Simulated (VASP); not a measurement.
# A VASP study of Fe2B (SCAN): structure first, properties next, part 6 of 10

What structure does Fe2B take at this level, and what are its properties? The start is a cell from a database of measured crystal structures.

VASP 6.6.1, plane waves and PAW; the level of theory is named at each step.

Still holding for the runs below: The magnetic order is the lowest of the few collinear ones that converged above; longer or canted patterns were not tried.

So far, largest spin moment in the PAW sphere (μB): step 2 (magnetic order: ferromagnetic) 2.48; step 4 (magnetic order: antiferromagnetic, q = (0, 0, 1/2)) 2.48; step 5 (magnetic order: antiferromagnetic, q = (1/2, 1/2, 1/2)) 2.41; step 6 (magnetic order: antiferromagnetic, q = (1/2, 0, 0)) 2.35; step 8 (full relaxation (SCAN)) 2.45.

## 11. Bands along the symmetry lines (SCAN)

Level of this step: SCAN, spin-polarised from a ferromagnetic start; plane waves and PAW (Fe, B) (VASP).

The mesh alone shows little of the dispersion and can miss band extrema, so KPOINTS_OPT adds a path through the symmetry points after the self-consistent cycle.

Input file INCAR:

```
SYSTEM = Fe2B
PREC = Accurate
ENCUT = 420
EDIFF = 1E-06
NELM = 100
ISMEAR = 1
SIGMA = 0.2
LREAL = .FALSE.
ALGO = Normal
METAGGA = SCAN
LASPH = .TRUE.
NBANDS = 44
ISPIN = 2
MAGMOM = 2.45 2.45 2.45 2.45 -0.228 -0.228
LMAXMIX = 4
LORBIT = 11
LWAVE = .FALSE.
LCHARG = .FALSE.
KPAR = 8
```

Input file POSCAR:

```
Fe2B
1.0
   -2.5315819090      2.5315819090      2.1246045235
    2.5315819090     -2.5315819090      2.1246045235
    2.5315819090      2.5315819090     -2.1246045235
Fe B
4 2
Direct
    0.6677792044      0.1677792044      0.8355584088
    0.1677792044      0.3322207956      0.5000000000
    0.3322207956      0.8322207956      0.1644415912
    0.8322207956      0.6677792044      0.5000000000
    0.2500000000      0.2500000000      0.0000000000
    0.7500000000      0.7500000000      0.0000000000
```

Input file KPOINTS:

```
Automatic mesh
0
Gamma
7 7 7
0 0 0
```

Input file KPOINTS_OPT:

```
Line mode
16
Line-mode
Reciprocal
  0.00000000   0.00000000   0.00000000 GAMMA
  0.00000000   0.00000000   0.50000000 X

  0.00000000   0.00000000   0.50000000 X
 -0.50000000   0.50000000   0.50000000 M

 -0.50000000   0.50000000   0.50000000 M
  0.00000000   0.00000000   0.00000000 GAMMA

  0.00000000   0.00000000   0.00000000 GAMMA
  0.42608090   0.42608090  -0.42608090 Z

  0.42608090   0.42608090  -0.42608090 Z
  0.25000000   0.25000000   0.25000000 P

  0.25000000   0.25000000   0.25000000 P
  0.00000000   0.50000000   0.00000000 N

  0.00000000   0.50000000   0.00000000 N
 -0.42608090   0.57391910   0.42608090 Z1

 -0.42608090   0.57391910   0.42608090 Z1
 -0.50000000   0.50000000   0.50000000 M

  0.00000000   0.00000000   0.50000000 X
  0.25000000   0.25000000   0.25000000 P
```

The projector-augmented-wave data sets are Fe and B (PBE family, release 64).

Command:

```bash
$ mpirun -np 8 vasp_std
```

Log:

```text
[... set-up lines as in an earlier step ...]
 entering main loop
       N       E                     dE             d eps       ncg     rms          rms(c)
DAV:   1     0.221280792525E+03    0.22128E+03   -0.12875E+04  7088   0.946E+02
DAV:   2    -0.772421421942E+02   -0.29852E+03   -0.26642E+03  7060   0.248E+02
DAV:   3    -0.102786757342E+03   -0.25545E+02   -0.22868E+02  7748   0.857E+01
DAV:   4    -0.103339595526E+03   -0.55284E+00   -0.54957E+00  8104   0.142E+01
DAV:   5    -0.103344274358E+03   -0.46788E-02   -0.46785E-02  7876   0.114E+00    0.373E+01
DAV:   6    -0.938056400965E+02    0.95386E+01   -0.42198E+01  8756   0.101E+02    0.252E+01
DAV:   7    -0.886943846788E+02    0.51113E+01   -0.10911E+01  8636   0.468E+01    0.118E+01
DAV:   8    -0.890225495757E+02   -0.32816E+00   -0.76807E-01  7264   0.500E+00    0.437E+00
DAV:   9    -0.890332400152E+02   -0.10690E-01   -0.14926E-01  8196   0.285E+00    0.192E+00
DAV:  10    -0.890497871599E+02   -0.16547E-01   -0.66430E-02  8364   0.169E+00    0.725E-01
DAV:  11    -0.890567760128E+02   -0.69889E-02   -0.12895E-02  7516   0.723E-01    0.229E-01
DAV:  12    -0.890586316671E+02   -0.18557E-02   -0.26761E-03  8104   0.295E-01    0.103E-01
DAV:  13    -0.890584396805E+02    0.19199E-03   -0.81095E-04  7936   0.206E-01    0.714E-02
DAV:  14    -0.890583162815E+02    0.12340E-03   -0.19732E-04  8036   0.101E-01    0.300E-02
DAV:  15    -0.890583095767E+02    0.67047E-05   -0.30572E-05  7548   0.339E-02    0.108E-02
DAV:  16    -0.890582698429E+02    0.39734E-04   -0.29363E-06  7296   0.107E-02    0.608E-03
DAV:  17    -0.890582734296E+02   -0.35866E-05   -0.32393E-06  6940   0.110E-02    0.289E-03
DAV:  18    -0.890582645869E+02    0.88427E-05   -0.57977E-07  4328   0.597E-03    0.173E-03
DAV:  19    -0.890582714413E+02   -0.68544E-05   -0.12429E-07  3808   0.270E-03    0.117E-03
DAV:  20    -0.890582723458E+02   -0.90451E-06   -0.39680E-08  3780   0.127E-03
   1 F= -.89058272E+02 E0= -.89058395E+02  d E =0.369351E-03  mag=     9.2837
 Start KPOINTS_OPT (optional k-point list driver)
k-point batch [1-40\144]
       N       E                     dE             ncg
DAV:   1     0.176194594417E+05   -0.16796E+05     7072
DAV:   2     0.641029103500E+04   -0.11209E+05     7092
DAV:   3     0.547323146432E+04   -0.93706E+03     7700
DAV:   4     0.545341498896E+04   -0.19816E+02     7896
DAV:   5     0.545322227628E+04   -0.19271E+00     7788
DAV:   6     0.545321751116E+04   -0.47651E-02     7968
DAV:   7     0.545321737048E+04   -0.14067E-03     7896
DAV:   8     0.545321736644E+04   -0.40403E-05     6416
DAV:   9     0.545321736601E+04   -0.43821E-06     4664
[...]
k-point batch [121-144\144]
       N       E                     dE             ncg
DAV:   1     0.307285646563E+05   -0.16560E+05     4240
DAV:   2     0.239920009984E+05   -0.67366E+04     4228
DAV:   3     0.234253485064E+05   -0.56665E+03     4724
DAV:   4     0.234129563549E+05   -0.12392E+02     4744
DAV:   5     0.234128389121E+05   -0.11744E+00     4772
DAV:   6     0.234128360485E+05   -0.28636E-02     4784
DAV:   7     0.234128359646E+05   -0.83911E-04     4776
DAV:   8     0.234128359622E+05   -0.23925E-05     3828
DAV:   9     0.234128359619E+05   -0.26405E-06     2968
```

Elapsed: 5 min, on 8 MPI ranks of AMD EPYC 7R43, shared host; peak memory 2.3 GiB; 36 min of CPU time.

From OUTCAR (step 11):

```text
   k-points           NKPTS =     40   k-points in BZ     NKDIM =     40   number of bands    NBANDS=     44

   NELECT =      38.0000    total number of electrons

 E-fermi :   7.2349

 spin component 1
 k-point     1 :       0.0000    0.0000    0.0000
  band No.  band energies     occupation
    ...
     18       4.6697      1.00000
     19       5.3497      1.00000
     20       5.3498      1.00000
     21       5.6771      1.00000
     22       6.8357      1.00810
     23       8.3328     -0.00000
     24       8.3328     -0.00000
     25      10.0311     -0.00000
     26      10.0312     -0.00000
     27      11.1839     -0.00000
    ...

 k-point     2 :       0.1429    0.0000   -0.0000
  band No.  band energies     occupation
    ...
     18       4.8710      1.00000
     19       5.3336      1.00000
     20       5.3589      1.00000
     21       5.5804      1.00000
     22       6.6820      1.00033
     23       7.7785     -0.00041
     24       7.9245     -0.00001
     25       9.4085     -0.00000
     26      10.0151     -0.00000
     27      11.5784      0.00000
    ...

  Total       -0.0023817     -0.0023817      0.0267777      0.0000000      0.0000000      0.0000000
  in kB       -0.0700618     -0.0700618      0.7877009      0.0000000      0.0000000      0.0000000
  external PRESSURE =       0.2158591 kB  Pullay stress =       0.0000000 kB

 POSITION                                       TOTAL-FORCE (eV/Angst)
 -----------------------------------------------------------------------------------
      0.84949      3.38108      0.00000        -0.002104     -0.002104      0.000000
      1.68209      0.84949      0.00000         0.002104     -0.002104      0.000000
      1.68209     -0.84949      2.12460         0.002104      0.002104     -0.000000
      0.84949      1.68209      2.12460        -0.002104      0.002104      0.000000
      0.00000      0.00000      1.06230         0.000000     -0.000000      0.000000
      0.00000      0.00000      3.18691         0.000000     -0.000000      0.000000
 -----------------------------------------------------------------------------------
    total drift:                                0.000000      0.000000     -0.000000

  FREE ENERGIE OF THE ION-ELECTRON SYSTEM (eV)
  ---------------------------------------------------
  free  energy   TOTEN  =       -89.0582723458 eV

  energy  without entropy=      -89.0586416973  energy(sigma->0) =      -89.05839546

[... 15 parts as in an earlier step ...]

[... 7 further parts left out ...]
```

This step gave:

```yaml
scf_cycles: 20
bands: 44
pressure: 0.02159 GPa
```

Spin up. Electronic bands along the path, in eV, zero at the Fermi level; # counts the bands kept:

```csv
point,#20,#21,#22,#23,#24,#25,#26,#27
Γ,-1.56,-0.40,1.10,1.10,2.80,2.80,3.95,4.36
0.47 of the way,-1.54,-0.53,-0.48,1.30,2.08,2.39,4.41,5.57
X,-1.52,-1.26,-0.01,0.99,1.34,2.14,4.98,6.52
0.47 of the way,-1.62,-1.58,-0.47,0.09,0.27,2.38,4.45,6.99
M,-1.69,-1.20,-1.11,-0.88,-0.88,0.94,6.70,6.70
0.47 of the way,-1.58,-1.28,-0.73,0.04,0.79,3.43,4.69,5.59
Γ,-1.56,-0.40,1.10,1.10,2.80,2.80,3.95,4.36
0.47 of the way,-1.80,-0.84,-0.84,-0.58,1.72,3.25,3.25,4.31
Z,-1.58,-1.21,-1.11,-0.95,-0.95,1.31,6.10,6.10
0.47 of the way,-1.69,-1.41,-1.21,-0.03,0.35,2.86,4.36,4.93
P,-1.49,-1.49,-1.19,-1.19,3.32,3.32,5.60,5.60
0.47 of the way,-1.56,-1.56,-1.21,-1.20,2.59,2.59,5.88,5.88
N,-1.37,-1.37,-1.25,-1.25,1.65,1.65,6.15,6.15
0.53 of the way,-1.47,-1.37,-1.28,-1.06,0.69,2.32,4.52,4.64
Z1,-1.58,-1.21,-1.11,-0.95,-0.95,1.31,6.10,6.10
0.53 of the way,-1.66,-1.18,-1.14,-0.90,-0.90,1.02,6.55,6.55
M,-1.69,-1.20,-1.11,-0.88,-0.88,0.94,6.70,6.70
jump to X,-1.52,-1.26,-0.01,0.99,1.34,2.14,4.98,6.52
0.53 of the way,-1.59,-1.32,-0.56,-0.24,1.72,3.33,5.46,5.99
P,-1.49,-1.49,-1.19,-1.19,3.32,3.32,5.60,5.60
```

Of the projections kept (Fe, B), the largest for each band there; the rest of the weight can lie on other orbitals:

```csv
point,#20,#21,#22,#23,#24,#25,#26,#27
Γ,Fe 1.00,Fe 0.89,Fe 0.80,Fe 0.80,Fe 0.70,Fe 0.70,Fe 0.78,Fe 0.52
X,Fe 1.00,Fe 0.99,Fe 0.85,Fe 0.72,Fe 0.77,Fe 0.70,Fe 0.85,Fe 0.93
M,Fe 1.00,Fe 0.97,Fe 1.00,Fe 0.95,Fe 0.95,Fe 0.83,B 0.53,B 0.53
Γ,Fe 1.00,Fe 0.89,Fe 0.80,Fe 0.80,Fe 0.70,Fe 0.70,Fe 0.78,Fe 0.52
Z,Fe 1.00,Fe 1.00,Fe 0.96,Fe 0.95,Fe 0.95,Fe 0.76,Fe 0.54,Fe 0.54
P,Fe 1.00,Fe 1.00,Fe 0.98,Fe 0.98,Fe 0.64,Fe 0.64,B 0.53,B 0.53
```

Spin down. The electronic bands at the labelled points (eV, zero at the Fermi level; # counts the bands kept):

```csv
point,#10,#11,#12,#13,#14,#15,#16,#17
Γ,-2.37,-2.11,-0.55,0.00,0.06,0.83,0.83,1.23
0.47 of the way,-2.21,-2.20,-0.36,-0.05,0.06,0.32,0.51,1.33
X,-1.75,-1.69,-0.24,-0.01,0.01,0.25,0.66,0.73
0.47 of the way,-1.77,-1.50,-0.43,-0.29,0.10,0.27,0.50,1.38
M,-1.13,-1.13,-1.04,-0.88,-0.02,0.61,0.61,0.63
0.47 of the way,-1.93,-1.76,-0.41,-0.29,0.15,0.24,0.57,1.45
Γ,-2.37,-2.11,-0.55,0.00,0.06,0.83,0.83,1.23
0.47 of the way,-1.67,-1.51,-1.09,-0.47,-0.13,0.48,0.48,1.06
Z,-1.08,-1.08,-0.95,-0.54,-0.20,0.38,0.38,0.86
0.47 of the way,-1.66,-1.44,-1.01,-0.77,0.19,0.75,1.04,1.19
P,-1.80,-1.80,-1.37,-1.37,0.71,0.71,1.25,1.25
0.47 of the way,-1.72,-1.72,-1.40,-1.40,0.65,0.65,1.33,1.33
N,-1.73,-1.73,-1.30,-1.30,0.56,0.56,1.41,1.41
0.53 of the way,-1.40,-1.15,-1.11,-0.48,0.04,0.49,0.83,0.92
Z1,-1.08,-1.08,-0.95,-0.54,-0.20,0.38,0.38,0.86
0.53 of the way,-1.12,-1.12,-1.10,-0.77,-0.07,0.55,0.55,0.69
M,-1.13,-1.13,-1.04,-0.88,-0.02,0.61,0.61,0.63
jump to X,-1.75,-1.69,-0.24,-0.01,0.01,0.25,0.66,0.73
0.53 of the way,-1.88,-1.55,-0.92,-0.65,0.13,0.62,0.83,1.29
P,-1.80,-1.80,-1.37,-1.37,0.71,0.71,1.25,1.25
```

Of the projections kept (Fe, B), the largest for each band there; the rest of the weight can lie on other orbitals:

```csv
point,#10,#11,#12,#13,#14,#15,#16,#17
Γ,Fe 1.00,Fe 1.00,Fe 1.00,Fe 1.00,Fe 1.00,Fe 1.00,Fe 1.00,Fe 1.00
X,Fe 0.94,Fe 0.98,Fe 1.00,Fe 0.98,Fe 1.00,Fe 0.99,Fe 1.00,Fe 1.00
M,Fe 0.97,Fe 0.97,Fe 1.00,Fe 1.00,Fe 1.00,Fe 0.96,Fe 0.96,Fe 1.00
Γ,Fe 1.00,Fe 1.00,Fe 1.00,Fe 1.00,Fe 1.00,Fe 1.00,Fe 1.00,Fe 1.00
Z,Fe 0.98,Fe 0.98,Fe 1.00,Fe 1.00,Fe 1.00,Fe 0.95,Fe 0.95,Fe 1.00
P,Fe 0.97,Fe 0.97,Fe 0.96,Fe 0.96,Fe 0.96,Fe 0.96,Fe 1.00,Fe 1.00
```

There is no gap at this level.

Spin up: of the bands kept, 3 cross the Fermi level on this path. Spin down: of the bands kept, 2 cross the Fermi level on this path.

## 12. Density of states (SCAN)

Here the states are counted by energy and projected on the atoms. The mesh is finer than in the run before.

Edit INCAR of step 11 so:

```diff
@@ -5,3 +5,3 @@
 NELM = 100
-ISMEAR = 1
+ISMEAR = -5
 SIGMA = 0.2
@@ -19 +19,2 @@
 KPAR = 8
+NEDOS = 2001
```

POSCAR is that of step 11.

Input file KPOINTS:

```
Automatic mesh
0
Gamma
10 10 10
0 0 0
```

Command:

```bash
$ mpirun -np 8 vasp_std
```

Log:

```text
[... set-up lines as in an earlier step ...]
 entering main loop
       N       E                     dE             d eps       ncg     rms          rms(c)
DAV:   1     0.220978056876E+03    0.22098E+03   -0.12899E+04 18056   0.946E+02
DAV:   2    -0.773946672383E+02   -0.29837E+03   -0.26617E+03 18024   0.248E+02
DAV:   3    -0.102801880190E+03   -0.25407E+02   -0.22854E+02 19728   0.857E+01
DAV:   4    -0.103341989894E+03   -0.54011E+00   -0.53679E+00 20600   0.141E+01
DAV:   5    -0.103346568033E+03   -0.45781E-02   -0.45776E-02 20216   0.113E+00    0.373E+01
DAV:   6    -0.938036344589E+02    0.95429E+01   -0.42501E+01 22208   0.101E+02    0.253E+01
DAV:   7    -0.887063438303E+02    0.50973E+01   -0.10946E+01 22068   0.468E+01    0.119E+01
DAV:   8    -0.890283832554E+02   -0.32204E+00   -0.77183E-01 18468   0.497E+00    0.428E+00
DAV:   9    -0.890335771874E+02   -0.51939E-02   -0.14857E-01 20708   0.277E+00    0.183E+00
DAV:  10    -0.890508985068E+02   -0.17321E-01   -0.66711E-02 20588   0.166E+00    0.642E-01
DAV:  11    -0.890571873782E+02   -0.62889E-02   -0.12612E-02 18900   0.714E-01    0.216E-01
DAV:  12    -0.890592943097E+02   -0.21069E-02   -0.27080E-03 20720   0.300E-01    0.114E-01
DAV:  13    -0.890592912156E+02    0.30941E-05   -0.90306E-04 20680   0.211E-01    0.749E-02
DAV:  14    -0.890591135905E+02    0.17763E-03   -0.25239E-04 20624   0.104E-01    0.358E-02
DAV:  15    -0.890591371165E+02   -0.23526E-04   -0.51653E-05 19272   0.422E-02    0.150E-02
DAV:  16    -0.890590798232E+02    0.57293E-04   -0.14204E-05 22928   0.212E-02    0.110E-02
DAV:  17    -0.890591156012E+02   -0.35778E-04   -0.16655E-05 23200   0.263E-02    0.589E-03
DAV:  18    -0.890590856747E+02    0.29927E-04   -0.25147E-06 17184   0.128E-02    0.395E-03
DAV:  19    -0.890590908069E+02   -0.51323E-05   -0.63438E-07 10824   0.803E-03    0.256E-03
DAV:  20    -0.890590925882E+02   -0.17812E-05   -0.46112E-07  9656   0.440E-03    0.162E-03
DAV:  21    -0.890590948370E+02   -0.22489E-05   -0.17960E-07  9560   0.266E-03    0.592E-04
DAV:  22    -0.890590921654E+02    0.26717E-05   -0.24040E-08  9512   0.104E-03    0.312E-04
DAV:  23    -0.890590938895E+02   -0.17242E-05   -0.63134E-09  9468   0.691E-04    0.121E-04
DAV:  24    -0.890590947336E+02   -0.84408E-06   -0.25394E-09  9428   0.350E-04
   1 F= -.89059095E+02 E0= -.89059095E+02  d E =0.000000E+00  mag=     9.1845
 -----------------------------------------------------------------------------
|                                                                             |
|           W    W    AA    RRRRR   N    N  II  N    N   GGGG   !!!           |
|           W    W   A  A   R    R  NN   N  II  NN   N  G    G  !!!           |
|           W    W  A    A  R    R  N N  N  II  N N  N  G       !!!           |
|           W WW W  AAAAAA  RRRRR   N  N N  II  N  N N  G  GGG   !            |
|           WW  WW  A    A  R   R   N   NN  II  N   NN  G    G                |
|           W    W  A    A  R    R  N    N  II  N    N   GGGG   !!!           |
|                                                                             |
|     Tetrahedron method does not include variations of the Fermi             |
|     occupations, so forces and stress will be inaccurate. We suggest        |
|     using a different smearing scheme ISMEAR = 1 or 2 for metals in         |
|     relaxations.                                                            |
|                                                                             |
 -----------------------------------------------------------------------------
```

The job ended after 5.8 min (8 MPI ranks; peak memory 2.9 GiB; 44 min of CPU time).

Parts of OUTCAR (step 12):

```text
   k-points           NKPTS =    102   k-points in BZ     NKDIM =    102   number of bands    NBANDS=     44

   NELECT =      38.0000    total number of electrons

 E-fermi :   7.2630

 spin component 1
 k-point     1 :       0.0000    0.0000    0.0000
  band No.  band energies     occupation
    ...
     18       4.6845      1.00000
     19       5.3701      1.00000
     20       5.3702      1.00000
     21       5.6954      1.00000
     22       6.8587      1.00000
     23       8.3498      0.00000
     24       8.3499      0.00000
     25      10.0384      0.00000
     26      10.0386      0.00000
     27      11.1994      0.00000
    ...

 k-point     2 :       0.1000    0.0000   -0.0000
  band No.  band energies     occupation
    ...
     18       4.8071      1.00000
     19       5.3612      1.00000
     20       5.3747      1.00000
     21       5.6460      1.00000
     22       6.7984      1.00000
     23       8.0433     -0.03246
     24       8.0876      0.00000
     25       9.7378      0.00000
     26      10.0481      0.00000
     27      11.4002      0.00000
    ...

  Total       -0.2165438     -0.2165438     -0.0277199      0.0000000      0.0000000      0.0000000
  in kB       -6.3699255     -6.3699255     -0.8154188      0.0000000      0.0000000      0.0000000
  external PRESSURE =      -4.5184233 kB  Pullay stress =       0.0000000 kB

 POSITION                                       TOTAL-FORCE (eV/Angst)
 -----------------------------------------------------------------------------------
      0.84949      3.38108      0.00000        -0.011730     -0.011730      0.000000
      1.68209      0.84949      0.00000         0.011730     -0.011730     -0.000000
      1.68209     -0.84949      2.12460         0.011730      0.011730     -0.000000
      0.84949      1.68209      2.12460        -0.011730      0.011730     -0.000000
      0.00000      0.00000      1.06230         0.000000     -0.000000     -0.000000
      0.00000      0.00000      3.18691         0.000000      0.000000     -0.000000
 -----------------------------------------------------------------------------------
    total drift:                                0.000000      0.000000     -0.000000

  FREE ENERGIE OF THE ION-ELECTRON SYSTEM (eV)
  ---------------------------------------------------
  free  energy   TOTEN  =       -89.0590947336 eV

  energy  without entropy=      -89.0590947336  energy(sigma->0) =      -89.05909473

 magnetization (x)
# of ion       s       p       d       tot
------------------------------------------
    1        0.007  -0.034   2.456   2.428
    2        0.007  -0.034   2.456   2.428
    3        0.007  -0.034   2.456   2.428
    4        0.007  -0.034   2.456   2.428
    5       -0.059  -0.170   0.000  -0.230
    6       -0.059  -0.170   0.000  -0.230
--------------------------------------------------
tot         -0.092  -0.476   9.823   9.255

[... 7 parts as in an earlier step ...]

[... 14 further parts left out ...]
```

With tetrahedra the forces and stress of a metal are not exact derivatives of the energy.

Numbers from this step:

* SCF cycles: 24
* irreducible k-points: 102
* free energy (TOTEN): -89.0591 eV
* Fermi energy: 7.263 eV
* pressure: -0.4518 GPa
* moment of the cell, from the last line of the log: 9.184 μB
* DOS at the Fermi level: 4.365 states/eV/cell

The density of states has structure finer than the step of the table below, so its rows give means over 1 eV, whole bins alone (the curve runs from -12.0 to 6.18 eV). Peaks (eV: height): total up -4.4: 8.38, -4.2: 6.82, -2.2: 6.07, -1.7: 6.75; total down -2.3: 4.90, -2.0: 5.35, 1.3: 5.26, 1.6: 7.53; Fe d up -4.4: 6.55, -4.2: 5.23, -2.2: 5.68, -1.7: 6.34; Fe d down -2.0: 4.05, 1.3: 4.91, 1.6: 7.11, 2.2: 4.25; Fe p up -4.4: 0.536, -4.2: 0.532, -3.3: 0.251, 2.8: 0.223.

States under -12.0 eV and over 6.2 eV are left out. The density of states by energy, zero at the Fermi level; means over each step; 7 of 12 lines; values in states/eV/cell:

```csv
energy (eV),total up,total down,Fe d up,Fe d down,Fe p up,Fe p down,B p up
-11,0.477,0.496,0.0360,0.0287,0.0561,0.0660,0.0119
-10,0.454,0.334,0.0589,0.0314,0.0635,0.0477,0.0250
-9,0.363,0.274,0.0813,0.0386,0.0413,0.0355,0.0399
-8,0.431,0.340,0.125,0.0544,0.0339,0.0363,0.0645
-7,0.962,0.657,0.327,0.116,0.0831,0.0733,0.116
-6,1.57,0.800,0.872,0.181,0.107,0.100,0.149
-5,3.32,0.950,2.49,0.287,0.188,0.127,0.186
-4,4.89,1.46,3.82,0.565,0.357,0.211,0.182
-3,3.55,2.09,3.17,1.11,0.130,0.286,0.0344
-2,4.76,3.88,4.45,2.91,0.0748,0.308,0.0463
-1,2.06,1.84,1.72,1.54,0.121,0.109,0.0692
0,0.814,1.91,0.516,1.72,0.113,0.0496,0.0750
1,0.904,3.53,0.469,3.27,0.142,0.0349,0.154
2,0.450,4.19,0.205,3.94,0.0743,0.0646,0.0876
3,0.726,1.43,0.308,1.16,0.118,0.0739,0.145
4,0.345,0.822,0.137,0.551,0.0535,0.0617,0.0598
5,1.23,0.631,0.449,0.381,0.163,0.0527,0.244
```

The finer mesh and the other smearing move the Fermi level by +0.03 eV from the 7×7×7 run, a small shift, which tests the Fermi level alone. Of the states within 0.3 eV of the Fermi level, the largest shares in the PAW spheres are Fe d 82 % and Fe p 6 %. The rest lies in smaller channels or between the spheres.

(Part 6 of 10 ends here.)

[Lines on the potential files, build, host, timing and source positions are cut from VASP's logs without a mark.]

[Logs are printed without paths, hosts, clocks, repeated set-up lines and the standing remarks that a program may print on its own settings, such as how far it seeks lower states.]

[Hosts, paths, dates, database ids (printed as entryN), source tags and the programs' standing remarks are cut or masked in the printed files.]

[A measured line is paired with the nearest computed mode of its activity, which favours agreement.]

[In band tables of VASP the shares of atoms and orbitals are scaled to a sum of 1 inside the atoms' spheres.]
